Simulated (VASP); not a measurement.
Calculation: vdW-DF-cx, VASP's PBE PAW potentials (set 64) (plane waves; VASP 6.6.1).

Input for VASP

File POSCAR:
```
WSe2
1
    1.6411266422    -2.8425144008     0.0000000000
    1.6411266422     2.8425144008     0.0000000000
    0.0000000000    -0.0000000000    13.0514214138
W Se
2 4
Direct
  0.3333330000   0.6666670000   0.2500000000
  0.6666670000   0.3333330000   0.7500000000
  0.3333330000   0.6666670000   0.8792009835
  0.6666670000   0.3333330000   0.3792009835
  0.6666670000   0.3333330000   0.1207990165
  0.3333330000   0.6666670000   0.6207990165
```

INCAR:
```
SYSTEM = WSe2
PREC = Accurate
ENCUT = 520
EDIFF = 1E-7
NELM = 100
ALGO = Normal
LREAL = .FALSE.
LASPH = .TRUE.
ISMEAR = -5
GGA = CX
LUSE_VDW = .TRUE.
AGGAC = 0.0
LMAXMIX = 6
LWAVE = .FALSE.
LCHARG = .TRUE.
LORBIT = 11
NEDOS = 601
ISIF = 2
LEFG = .TRUE.
```

### KPOINTS
```
Automatic mesh
0
Gamma
9 9 2
0 0 0
```

POTCAR, in this order: W_sv Se (PBE.64 set). Program: vasp_std.

Output

OUTCAR:
```
 ion  position               nearest neighbor table
   1  0.333  0.667  0.250-   4 2.54   5 2.54   4 2.54   5 2.54   4 2.54   5 2.54
   2  0.667  0.333  0.750-   3 2.54   6 2.54   3 2.54   6 2.54   3 2.54   6 2.54
   3  0.333  0.667  0.879-   2 2.54   2 2.54   2 2.54
   4  0.667  0.333  0.379-   1 2.54   1 2.54   1 2.54
   5  0.667  0.333  0.121-   1 2.54   1 2.54   1 2.54
   6  0.333  0.667  0.621-   2 2.54   2 2.54   2 2.54
  LATTYP: Found a hexagonal cell.
 ALAT       =     3.2822530028
 C/A-ratio  =     3.9763605678
 Subroutine PRICEL returns:
 Original cell was already a primitive cell.
 Subroutine GETGRP returns: Found 24 space group operations
The static configuration has the point symmetry D_3d.
 The point group associated with its full space group is D_6h.
The dynamic configuration has the point symmetry D_3d.
 Subroutine INISYM returns: Found 24 space group operations
 Subroutine IBZKPT returns following result:
 Found     24 irreducible k-points:

 Following reciprocal coordinates:
            Coordinates               Weight
  0.000000  0.000000  0.000000      1.000000
  0.111111 -0.000000  0.000000      6.000000
  0.222222 -0.000000  0.000000      6.000000
...
```

**OSZICAR**
```
       N       E                     dE             d eps       ncg     rms          rms(c)
DAV:   1     0.522669440624E+03    0.52267E+03   -0.28277E+04  1672   0.164E+03
DAV:   2     0.192256882936E+01   -0.52075E+03   -0.51049E+03  1765   0.431E+02
DAV:   3    -0.331324645787E+02   -0.35055E+02   -0.34508E+02  1890   0.960E+01
DAV:   4    -0.340069990619E+02   -0.87453E+00   -0.87133E+00  1819   0.153E+01
DAV:   5    -0.340244386002E+02   -0.17440E-01   -0.17434E-01  1895   0.219E+00    0.299E+01
DAV:   6    -0.325144706226E+02    0.15100E+01   -0.10469E+01  1704   0.179E+01    0.108E+01
DAV:   7    -0.322947754347E+02    0.21970E+00   -0.48635E+00  1711   0.904E+00    0.566E+00
DAV:   8    -0.321163014514E+02    0.17847E+00   -0.78258E-01  1969   0.485E+00    0.119E+00
DAV:   9    -0.321183221318E+02   -0.20207E-02   -0.61458E-02  1893   0.127E+00    0.780E-01
DAV:  10    -0.321170552380E+02    0.12669E-02   -0.18707E-02  1917   0.876E-01    0.207E-01
DAV:  11    -0.321169490124E+02    0.10623E-03   -0.27653E-03  1861   0.322E-01    0.163E-01
DAV:  12    -0.321169226568E+02    0.26356E-04   -0.10483E-04  1929   0.571E-02    0.104E-01
DAV:  13    -0.321169137552E+02    0.89015E-05   -0.13914E-04  1907   0.652E-02    0.478E-03
DAV:  14    -0.321169145978E+02   -0.84254E-06   -0.41060E-06  1783   0.128E-02    0.488E-03
DAV:  15    -0.321169147416E+02   -0.14383E-06   -0.30170E-07  1547   0.303E-03    0.281E-03
DAV:  16    -0.321169147969E+02   -0.55291E-07   -0.73190E-08  1199   0.164E-03
   1 F= -.32116915E+02 E0= -.32116915E+02  d E =0.000000E+00
```

File OUTCAR:
```
------------------------ aborting loop because EDIFF is reached ----------------------------------------
  FORCE on cell =-STRESS in cart. coord.  units (eV):
  Direction    XX          YY          ZZ          XY          YZ          ZX
  --------------------------------------------------------------------------------------
  Total        0.0161925      0.0161925     -0.0372463     -0.0000000     -0.0000000      0.0000000
  in kB        0.2130547      0.2130546     -0.4900741     -0.0000000     -0.0000000      0.0000000
  external PRESSURE =      -0.0213216 kB  Pullay stress =       0.0000000 kB
  volume of cell :      121.77
      direct lattice vectors                 reciprocal lattice vectors
     1.641126642 -2.842514401  0.000000000     0.304668748 -0.175900604  0.000000000
     1.641126642  2.842514401  0.000000000     0.304668748  0.175900604  0.000000000
     0.000000000  0.000000000 13.051421414     0.000000000  0.000000000  0.076620007
 POSITION                                       TOTAL-FORCE (eV/Angst)
 -----------------------------------------------------------------------------------
      1.64113      0.94751      3.26286        -0.000000     -0.000000     -0.000000
      1.64113     -0.94751      9.78857         0.000000      0.000000     -0.000000
      1.64113      0.94751     11.47482         0.000000     -0.000000      0.019704
      1.64113     -0.94751      4.94911        -0.000000      0.000000      0.019704
      1.64113     -0.94751      1.57660         0.000000      0.000000     -0.019704
      1.64113      0.94751      8.10231        -0.000000     -0.000000     -0.019704
 -----------------------------------------------------------------------------------
    total drift:                                0.000000      0.001063     -0.000034
  FREE ENERGIE OF THE ION-ELECTRON SYSTEM (eV)
  ---------------------------------------------------
  free  energy   TOTEN  =       -32.1169147969 eV

  energy  without entropy=      -32.1169147969  energy(sigma->0) =      -32.11691480

 total charge

# of ion       s       p       d       tot
------------------------------------------
    1        2.312   6.278   3.391  11.980
    2        2.312   6.278   3.391  11.980
    3        1.478   2.345   0.070   3.893
    4        1.478   2.345   0.070   3.893
    5        1.478   2.345   0.070   3.893
    6        1.478   2.345   0.070   3.893
--------------------------------------------------
tot         10.535  21.936   7.063  39.533

 Electric field gradients after diagonalization (V/A^2)
 (convention: |V_zz| > |V_xx| > |V_yy|)
----------------------------------------------------------------------
 ion       V_xx      V_yy      V_zz     asymmetry (V_yy - V_xx)/ V_zz
----------------------------------------------------------------------
   1      73.685    73.679  -147.364       0.000
   2      73.685    73.679  -147.364       0.000
   3      34.552    34.551   -69.103       0.000
   4      34.552    34.551   -69.103       0.000
   5      34.552    34.551   -69.103       0.000
   6      34.552    34.551   -69.103       0.000
```
(Selected blocks of OUTCAR.)

OUTCAR:
```
 val. band max:        6.0840406554   @ k =   0.0000   0.0000   0.0000

 cond. band min:       7.1478441993   @ k =   0.2222   0.1111   0.0000


 Fermi energy:         6.1514482817

 k-point     1 :       0.0000    0.0000    0.0000
  band No.  band energies     occupation
      1     -68.1918      2.00000
      2     -68.1918      2.00000
      3     -32.4326      2.00000
      4     -32.4326      2.00000
      5     -32.2913      2.00000
      6     -32.2913      2.00000
      7     -32.2913      2.00000
      8     -32.2913      2.00000
      9      -9.1164      2.00000
     10      -8.8683      2.00000
     11      -7.9675      2.00000
     12      -7.5561      2.00000
     13      -0.9898      2.00000
     14       0.1012      2.00000
     15       2.4663      2.00000
     16       3.5320      2.00000
     17       3.5320      2.00000
     18       3.5485      2.00000
     19       3.5485      2.00000
     20       4.6501      2.00000
     21       4.6501      2.00000
     22       4.7029      2.00000
     23       4.7029      2.00000
     24       4.9604      2.00000
     25       5.0119      2.00000
     26       6.0840      2.00000
     27       8.7916      0.00000
     28       8.7984      0.00000
     29       8.8431      0.00000
     30       8.8554      0.00000
     31       8.8645      0.00000

 k-point     2 :       0.1111   -0.0000    0.0000
  band No.  band energies     occupation
      1     -68.1906      2.00000
      2     -68.1905      2.00000
      3     -32.4273      2.00000
      4     -32.4273      2.00000
      5     -32.3194      2.00000
      6     -32.3194      2.00000
      7     -32.2979      2.00000
      8     -32.2979      2.00000
      9      -8.9294      2.00000
     10      -8.6829      2.00000
     11      -7.8627      2.00000
     12      -7.4693      2.00000
     13      -0.7483      2.00000
     14       0.3403      2.00000
     15       2.3066      2.00000
     16       2.9804      2.00000
     17       3.0167      2.00000
...
```

Unless said otherwise, spin-orbit coupling is left out, though it shifts the bands of the heavy elements here.

The compound is WSe2 in the 2H layered structure. It was relaxed first. The band edges printed are the extremes over the 9×9×2 mesh, which misses the conduction-band minimum on the line from Γ to K, so the gap read from them is too wide.
